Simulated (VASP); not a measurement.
These are r2SCAN+rVV10, VASP's PBE PAW potentials (set 64) (plane waves; VASP 6.6.1) values and carry that method's errors.

VASP ran on this input.

**POSCAR**
```
PbS
1.0
  0.0000000000   3.0024914381   3.0024914381
  3.0024914381   0.0000000000   3.0024914381
  3.0024914381   3.0024914381   0.0000000000
Pb S
1 1
direct
  0.0000000000   0.0000000000   0.0000000000
  0.5000000000   0.5000000000   0.5000000000
```

**KPOINTS**
```
Automatic mesh
0
Gamma
8 8 8
0 0 0
```

**INCAR**
```
! general
SYSTEM    =  PbS
PREC      =  Accurate
ENCUT     =  520
LREAL     =  F   ! projection in real space or not
LASPH     =  T

! electronic loop
EDIFF     =  1E-7
NELM      =  100   ! most electronic steps
ALGO      =  Normal   ! blocked Davidson
LMAXMIX   =  4   ! l cut-off of mixed one-centre charges
LMIXTAU   =  T

! smearing
ISMEAR    =  0
SIGMA     =  0.05   ! width (eV)

! functional
METAGGA   =  R2SCAN
LUSE_VDW  =  T
BPARAM    =  11.95
CPARAM    =  0.0093

! ions
ISIF      =  2   ! forces and stress, cell fixed

! output
LWAVE     =  F
LCHARG    =  F
```

POTCAR, in this order: Pb_d S (PBE.64 set). Program: vasp_std.

Problem. What will the output report for the number of irreducible k-points (NKPTS), largest plane-wave count, number of space-group operations, FFT grid (NGX, NGY, NGZ)?

Solution. 
```yaml
number of irreducible k-points (NKPTS): 29
largest_plane_wave_count: 1475
number_of_space_group_operations: 48
FFT grid (NGX, NGY, NGZ): 32 × 32 × 32
```

The compound is PbS in the rock salt structure. This cell is one point of a volume scan, at 1.03 of the reference volume.
